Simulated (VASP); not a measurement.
Method: PBE GGA, VASP's PBE PAW potentials (set 64) (plane waves; VASP 6.6.1).

VASP ran on this input.

### INCAR
```
SYSTEM = GaP
PREC = Accurate
ENCUT = 480
EDIFF = 1E-7
NELM = 100
ALGO = Normal
LREAL = .FALSE.
LASPH = .TRUE.
ISMEAR = 0
SIGMA = 0.05
GGA = PE
LMAXMIX = 4
LWAVE = .FALSE.
LCHARG = .FALSE.
ISIF = 3
IBRION = 2
NSW = 40
EDIFFG = -0.01
PSTRESS = 300
```

**KPOINTS**
```
Automatic mesh
0
Gamma
8 8 8
0 0 0
```

POSCAR:
```
GaP
1
    0.0000000000     2.5457648617     2.5457648617
    2.5457648617     0.0000000000     2.5457648617
    2.5457648617     2.5457648617    -0.0000000000
Ga P
1 1
Direct
  0.0000000000   0.0000000000   0.0000000000
  0.2500000000   0.2500000000   0.2500000000
```

POTCAR, in this order: Ga_d P (PBE.64 set). Program: vasp_std.

Problem. Predict the energy per atom (σ→0) and band gap (on the k-mesh).

Solution. 
```yaml
energy per atom (σ→0): -4.230 eV/atom
band gap (on the k-mesh): 1.14 eV
```

File OSZICAR:
```
...
DAV:   9    -0.846068426793E+01   -0.28514E-03   -0.18477E-03   946   0.789E-01    0.777E-02
DAV:  10    -0.846068790699E+01   -0.36391E-05   -0.12678E-04  1158   0.133E-01    0.318E-02
DAV:  11    -0.846073545691E+01   -0.47550E-04   -0.58220E-05   804   0.681E-02    0.514E-03
DAV:  12    -0.846073578989E+01   -0.33298E-06   -0.21271E-06  1003   0.217E-02    0.623E-03
DAV:  13    -0.846073600369E+01   -0.21381E-06   -0.55101E-07   859   0.664E-03    0.196E-03
DAV:  14    -0.846073588285E+01    0.12084E-06   -0.63956E-08   517   0.356E-03    0.794E-04
DAV:  15    -0.846073587098E+01    0.11878E-07   -0.23778E-08   417   0.111E-03
   1 F= -.22820583E+01 E0= -.22820583E+01  d E =-.228206E+01
```

The compound is GaP in the zinc blende structure. It was relaxed first under an external pressure of 30 GPa. With PSTRESS set, F and E0 in the last line of OSZICAR are enthalpies: they include the pV term, which the energy per atom above leaves out.
